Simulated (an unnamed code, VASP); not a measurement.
# Cross-check of C ((6,6) graphene nanotube bundle) between VASP and the unnamed code

One calculation is typed for both programs; each brings its own data sets. How far apart do they land? The cell is taken from a series of runs on this material, whose earlier steps may have relaxed, scaled, displaced or heated it; both programs get it as it stands.

Main program and level: unnamed code; plane waves, with VASP 6.6.1 beside it; LDA.

### Step 1. Set-up

The cell holds 120 atoms: 120 C. Its edges and angles: a = 11.438 Å, b = 11.438 Å, c = 12.136 Å, α = 90.0°, β = 90.0°, γ = 120.0°. It derives from C (graphene). As first built, before any earlier steps moved the atoms or strained the cell (in the runner's words): graphene sheet (a = 2.46 A) rolled into an (6,6) tube of diameter 8.14 A, 5 periods, hexagonal bundle with 3.3 A between walls; minimised with a classical potential (cell length normal to the plane free). The structure's axis is c.

### Step 2. VASP: single point, LDA, pair 1

A single point takes one fixed geometry, so differences don't come from the geometry; what else differs is listed under the comparison.

Lines of VASP's logs that name or quote its potential files are left out.

Input file INCAR:

```
SYSTEM = C
PREC = Accurate
ENCUT = 520
EDIFF = 1E-06
NELM = 120
ISMEAR = 0
SIGMA = 0.025
LREAL = Auto
ALGO = Normal
GGA = CA
NBANDS = 336
LORBIT = 11
LWAVE = .FALSE.
LCHARG = .FALSE.
ISIF = 2
LASPH = .TRUE.
GGA_COMPAT = .FALSE.
EFERMI = MIDGAP
KPAR = 2
NCORE = 2
```

Input file POSCAR:

```
C
1.0
   11.4376100000      0.0000000000      0.0000000000
   -5.7188100000      9.9052600000      0.0000000000
    0.0000000000      0.0000000000     12.1361700000
C
120
Direct
    0.3833000000      0.0708400000      0.1067500000
    0.4018300000      0.1395600000      0.0067500000
    0.4018300000      0.2622800000      0.2067500000
    0.3833000000      0.3124500000      0.1067500000
    0.3124500000      0.3833000000      0.1067500000
    0.2622800000      0.4018300000      0.2067500000
    0.1395600000      0.4018300000      0.0067500000
    0.0708400000      0.3833000000      0.1067500000
    0.9291600000      0.3124500000      0.1067500000
    0.8604400000      0.2622800000      0.2067500000
    0.7377200000      0.1395600000      0.0067500000
    0.6875500000      0.0708400000      0.1067500000
    0.6167000000      0.9291600000      0.1067500000
    0.5981700000      0.8604400000      0.2067500000
    0.5981700000      0.7377200000      0.2067500000
    0.6167000000      0.6875500000      0.1067500000
    0.6875500000      0.6167000000      0.1067500000
    0.7377200000      0.5981700000      0.2067500000
    0.8604400000      0.5981700000      0.0067500000
    0.9291600000      0.6167000000      0.1067500000
    0.0708400000      0.6875500000      0.1067500000
    0.1395600000      0.7377200000      0.0067500000
    0.2622800000      0.8604400000      0.0067500000
    0.3124500000      0.9291600000      0.1067500000
    0.3833000000      0.0708400000      0.3067500000
    0.4018300000      0.1395600000      0.2067500000
    0.4018300000      0.2622800000      0.4067500000
    0.3833000000      0.3124500000      0.3067500000
    0.3124500000      0.3833000000      0.3067500000
    0.2622800000      0.4018300000      0.4067500000
[... 84 atom lines left out ...]
    0.8604400000      0.5981700000      0.8067500000
    0.9291600000      0.6167000000      0.9067500000
    0.0708400000      0.6875500000      0.9067500000
    0.1395600000      0.7377200000      0.8067500000
    0.2622800000      0.8604400000      0.8067500000
    0.3124500000      0.9291600000      0.9067500000
```

Input file KPOINTS:

```
Automatic mesh
0
Gamma
2 2 1
0 0 0
```

The projector-augmented-wave data sets are C (LDA family, release 64).

Command:

```
mpirun -np 16 vasp_std
```

Output:

```text
[banner, memory and clock lines left out]
running   16 mpi-ranks, on    1 nodes
[...]
LDA part: xc-table for (Slater(with rela. corr.)+CA(PZ))
 , standard interpolation
 POSCAR, INCAR and KPOINTS ok, starting setup
[...]
entering main loop
       N       E                     dE             d eps       ncg     rms          rms(c)
DAV:   1     0.243346732409E+04    0.24335E+04   -0.23541E+05  2040   0.130E+03
DAV:   2    -0.100174330457E+04   -0.34352E+04   -0.32419E+04  2528   0.300E+02
DAV:   3    -0.128538498553E+04   -0.28364E+03   -0.27988E+03  2416   0.844E+01
DAV:   4    -0.129292415636E+04   -0.75392E+01   -0.75084E+01  2600   0.154E+01
[...]
DAV:  16    -0.119702968919E+04   -0.70971E-05   -0.25079E-06  2032   0.249E-03    0.239E-03
DAV:  17    -0.119702969282E+04   -0.36316E-05   -0.12196E-06  1608   0.163E-03    0.111E-03
DAV:  18    -0.119702969378E+04   -0.95981E-06   -0.20339E-07  1424   0.740E-04
   1 F= -.11970297E+04 E0= -.11970297E+04  d E =0.000000E+00
```

OUTCAR, selected parts (step 2):

```text
  FREE ENERGIE OF THE ION-ELECTRON SYSTEM (eV)
  ---------------------------------------------------
  free  energy   TOTEN  =     -1197.0296937803 eV

  energy  without entropy=    -1197.0296937803  energy(sigma->0) =    -1197.02969378
```

The run ends at a pressure of 5.47 GPa, with forces up to 0.26 eV/Å.

### Step 3. The unnamed code: single point, LDA, pair 1

The unnamed code runs on its default PAW (the set named soft_2) files.

The same cell, functional (in two slightly different forms), mesh and smearing now go to the unnamed code, which takes its cutoff from its data sets.

Input file input.yaml:

```yaml
crystal:
  lattice:
    - [11.43761, 0.0, 0.0]
    - [-5.71881, 9.90526, 0.0]
    - [0.0, 0.0, 12.13617]
  atoms:
    - { symbol: C, position: [0.3833, 0.07084, 0.10675] }
    - { symbol: C, position: [0.40183, 0.13956, 0.00675] }
    - { symbol: C, position: [0.40183, 0.26228, 0.20675] }
    - { symbol: C, position: [0.3833, 0.31245, 0.10675] }
    - { symbol: C, position: [0.31245, 0.3833, 0.10675] }
    - { symbol: C, position: [0.26228, 0.40183, 0.20675] }
    - { symbol: C, position: [0.13956, 0.40183, 0.00675] }
    - { symbol: C, position: [0.07084, 0.3833, 0.10675] }
    - { symbol: C, position: [0.92916, 0.31245, 0.10675] }
    - { symbol: C, position: [0.86044, 0.26228, 0.20675] }
    - { symbol: C, position: [0.73772, 0.13956, 0.00675] }
    - { symbol: C, position: [0.68755, 0.07084, 0.10675] }
    - { symbol: C, position: [0.6167, 0.92916, 0.10675] }
    - { symbol: C, position: [0.59817, 0.86044, 0.20675] }
    - { symbol: C, position: [0.59817, 0.73772, 0.20675] }
    - { symbol: C, position: [0.6167, 0.68755, 0.10675] }
    - { symbol: C, position: [0.68755, 0.6167, 0.10675] }
    - { symbol: C, position: [0.73772, 0.59817, 0.20675] }
    - { symbol: C, position: [0.86044, 0.59817, 0.00675] }
    - { symbol: C, position: [0.92916, 0.6167, 0.10675] }
    - { symbol: C, position: [0.07084, 0.68755, 0.10675] }
    - { symbol: C, position: [0.13956, 0.73772, 0.00675] }
    - { symbol: C, position: [0.26228, 0.86044, 0.00675] }
    - { symbol: C, position: [0.31245, 0.92916, 0.10675] }
    - { symbol: C, position: [0.3833, 0.07084, 0.30675] }
    - { symbol: C, position: [0.40183, 0.13956, 0.20675] }
    - { symbol: C, position: [0.40183, 0.26228, 0.40675] }
    - { symbol: C, position: [0.3833, 0.31245, 0.30675] }
    - { symbol: C, position: [0.31245, 0.3833, 0.30675] }
    - { symbol: C, position: [0.26228, 0.40183, 0.40675] }
[... 84 atom lines left out ...]
    - { symbol: C, position: [0.86044, 0.59817, 0.80675] }
    - { symbol: C, position: [0.92916, 0.6167, 0.90675] }
    - { symbol: C, position: [0.07084, 0.68755, 0.90675] }
    - { symbol: C, position: [0.13956, 0.73772, 0.80675] }
    - { symbol: C, position: [0.26228, 0.86044, 0.80675] }
    - { symbol: C, position: [0.31245, 0.92916, 0.90675] }
kpoints:
  mp_grid: { grid: [2, 2, 1] }
hamiltonian:
  xc: lda
scf:
  occupations: { method: gaussian, width: 0.025 }
output:
  forces: true
```

Command:

```
dft run input.yaml --threads 4 --pin off --max-ram 15872MiB --backend cpu --events-out ev --progress --plain --runs-dir out
```

Output:

```text
Warning: the atoms were moved onto the symmetric positions of the space group found under crystal.symmetry.tolerance 1.0e-5 (fractional; no operation is sought that the atoms, as they stand in a round, miss by more than twice it, and no atom is moved by as much as it), and the run uses the moved positions. Before a round's move an operation carried an atom to 1.14e-4 Å from where it should land, the largest such dist [...]
[...]
SCF iter   1: F=—  HF=-29141.677205 eV  |F-HF|=—  |Δ(HF+E_count)|=         —  Δρ=6.00e-3  dr2=3.38e-1  ethr=1.77e-3  ⟨swp⟩=7.5  Hψ=3506  notcnv=0  defer=147
preconditioner: auto → Resta (q_TF=auto, 2.289 Å⁻¹)  ε∞=3.1  [insulator: Δε(μ)=1.781 eV  Ē_g=15.060 eV  σ=0.025 eV  W_gap=1.00  n_scr=290 (ndim 8)  ℏωp=21.9 eV  f_vac=0.259  D(μ)=0.00/eV (n_scr^D=0)  ε∞_Penn≈3.1  vacuum switching on, ρ_ref=1.6e-2 e/Å³]
SCF iter   2: F=—  HF=-29141.664662 eV  |F-HF|=—  |Δ(HF+E_count)|=   1.25e-2  Δρ=3.01e-3  dr2=5.89e-2  ethr=7.04e-5  ⟨swp⟩=2.0  Hψ=1026  notcnv=0  defer=229
SCF iter   3: F=—  HF=-29141.683709 eV  |F-HF|=—  |Δ(HF+E_count)|=   1.90e-2  Δρ=5.08e-4  dr2=2.99e-3  ethr=1.23e-5  ⟨swp⟩=2.0  Hψ=853  notcnv=0  defer=65
automatic band count: iteration 3 solves 278 bands in place of 360: the levels show a gap, and the empty bands left out lie too high to hold charge; the band table lists the bands solved (type scf.n_extra_bands for more)
SCF iter   4: F=—  HF=-29141.686221 eV  |F-HF|=—  |Δ(HF+E_count)|=   2.51e-3  Δρ=1.37e-4  dr2=4.27e-4  ethr=6.24e-7  ⟨swp⟩=2.0  Hψ=971  notcnv=0  defer=65
SCF iter   5: F=—  HF=-29141.686169 eV  |F-HF|=—  |Δ(HF+E_count)|=   5.19e-5  Δρ=4.33e-5  dr2=3.65e-5  ethr=8.89e-8  ⟨swp⟩=2.0  Hψ=869  notcnv=0  defer=65
SCF iter   6: F=—  HF=-29141.686858 eV  |F-HF|=—  |Δ(HF+E_count)|=   6.88e-4  Δρ=1.07e-5  dr2=1.88e-6  ethr=7.61e-9  ⟨swp⟩=2.0  Hψ=864  notcnv=0  defer=65
SCF iter   7: F=-29141.686858 eV  HF=-29141.686858 eV  |F-HF|=6.48e-9  |Δ(HF+E_count)|=   4.61e-7  Δρ=1.37e-6  dr2=3.10e-8  ethr=2.08e-11  ⟨swp⟩=3.0  Hψ=2455  notcnv=0
SCF 1 converged in 7 iterations: F = -29141.686858 eV  dr2 = 3.10e-8
  greatest PAW one-centre occupation: 0.674 electrons in one spin orbital (limit 2), on the C atom at site 119 (counted from 0), in its partial waves of l = 0
SCF converged after 7 iterations
Free energy (F): -29141.686858 eV
Harris-Foulkes:  -29141.686858 eV  (|F-HF|=6.48e-9)
Internal energy: -29141.686858 eV  (E = F + TS)
E sigma→0 (E₀):  -29141.686858 eV
Fermi energy:    4.222056 eV
--- Per-component energies (eV) ---
  E_band       = -2413.017593
  E_kinetic    = 11057.239995
  E_local      = -34333.362682  (includes V_loc(G=0)·N_el)
  E_nonlocal   = 3448.065137
  E_hartree    = 12741.209277
  E_xc         = -5732.386027
  E_vxc        = -7128.216228  (∫ρ·V_xc dr)
  E_paw        = -11043.271214  (= ΣΔE_a)
  E_vpaw       = -939.153784  (= ΣTr[D̂ρ^β])
  E_aug_tail   = 0.001244  (compensation charges beyond the density's cutoff)
  E_ewald      = -5286.722488
  E_core_change = 7.539901  (= ΣΔE_core)
  E_smearing   = -0.000000  (= −TS)
  E_closure    = -0.000000  (closes the sum)
  Σ components = -29141.686858   (vs F -29141.686858, Δ=0.00e0)
--- Forces (eV/Å), atoms counted from 1 ---
  atom   1  C      0.15998210    -0.17720787     0.00000000
  atom   2  C      0.03676113     0.21991709    -0.00000000
  atom   3  C      0.20883439    -0.07812237    -0.00000000
  atom   4  C     -0.07347558     0.22715246     0.00000000
  atom   5  C      0.23345757     0.04994463    -0.00000000
  atom   6  C     -0.17207322     0.14179462    -0.00000000
  atom   7  C      0.17207315     0.14179471    -0.00000000
  atom   8  C     -0.23345759     0.04994451    -0.00000000
  atom   9  C      0.07347546     0.22715250    -0.00000000
  atom  10  C     -0.20883435    -0.07812247    -0.00000000
  atom  11  C     -0.03676124     0.21991707    -0.00000000
  atom  12  C     -0.15998201    -0.17720795    -0.00000000
  atom  13  C     -0.15998210     0.17720787     0.00000000
  atom  14  C     -0.03676113    -0.21991709    -0.00000000
  atom  15  C     -0.20883439     0.07812237     0.00000000
  atom  16  C      0.07347558    -0.22715246    -0.00000000
  atom  17  C     -0.23345757    -0.04994463     0.00000000
  atom  18  C      0.17207322    -0.14179462    -0.00000000
  atom  19  C     -0.17207315    -0.14179471     0.00000000
  atom  20  C      0.23345759    -0.04994451    -0.00000000
  atom  21  C     -0.07347546    -0.22715250    -0.00000000
  atom  22  C      0.20883435     0.07812247    -0.00000000
  atom  23  C      0.03676124    -0.21991707     0.00000000
  atom  24  C      0.15998201     0.17720795     0.00000000
[...]
atom 113  C     -0.23345757    -0.04994463    -0.00000000
  atom 114  C      0.17207322    -0.14179462    -0.00000000
  atom 115  C     -0.17207315    -0.14179471    -0.00000000
  atom 116  C      0.23345759    -0.04994451     0.00000000
  atom 117  C     -0.07347546    -0.22715250    -0.00000000
  atom 118  C      0.20883435     0.07812247     0.00000000
  atom 119  C      0.03676124    -0.21991707     0.00000000
  atom 120  C      0.15998201     0.17720795     0.00000000
  max |Σ_I F_I| component: 1.14e-15 eV/Å
```

It took 19 s on 4 threads of Intel Xeon Platinum 8259CL at 2.50GHz (Skylake/Cascade Lake), shared host; peak memory 4.6 GiB.

The column dr2 measures how far the density is from self-consistency, as an energy; F and HF (Harris–Foulkes) agree once it is small.

### Step 4. Differences

Known differences besides the potentials themselves: the two LDA forms differ slightly; VASP's log shows a relativistic correction to its local exchange, the unnamed code's none; the unnamed code takes its cutoff from its data sets, VASP runs at 520 eV. Total energies have different zeros and are not compared.

Compared:

```tsv
quantity	unnamed code	VASP	difference
gap on the k mesh (eV)	1.792	1.787	+0.005
```

Forces on 10 of the 120 atoms, those with the largest forces and the largest differences (eV/Å; atoms numbered as in POSCAR):

```tsv
atom	unnamed code x, y, z	VASP x, y, z
C5	0.233, 0.050, 0.000	0.253, 0.068, 0.000
C6	-0.172, 0.142, 0.000	-0.174, 0.168, 0.000
C17	-0.233, -0.050, 0.000	-0.253, -0.068, 0.000
C18	0.172, -0.142, 0.000	0.174, -0.168, 0.000
C29	0.233, 0.050, 0.000	0.253, 0.068, 0.000
C30	-0.172, 0.142, 0.000	-0.174, 0.168, 0.000
C41	-0.233, -0.050, 0.000	-0.253, -0.068, 0.000
C53	0.233, 0.050, 0.000	0.253, 0.068, 0.000
C77	0.233, 0.050, 0.000	0.253, 0.068, 0.000
C89	-0.233, -0.050, 0.000	-0.253, -0.068, 0.000
```

The forces differ by 15 meV/Å r.m.s., which is 10.3 % of the r.m.s. force of 0.142 eV/Å (both taken over all components). A gap on the mesh is an upper bound, since the band edges may lie between its points. Where the cell holds vacuum, a pressure given here is an average over it and none of the material.

(Continued in part 2 of 2.)

[Lines on the potential files, build, host, timing and source positions are cut from VASP's logs without a mark.]

[Logs are printed without paths, hosts, clocks, repeated set-up lines and the standing remarks that a program may print on its own settings, such as how far it seeks lower states.]

[Hosts, paths, dates, database ids (printed as entryN), source tags and the programs' standing remarks are cut or masked in the printed files.]

[VASP runs that did not converge can be left out without a line of their own.]
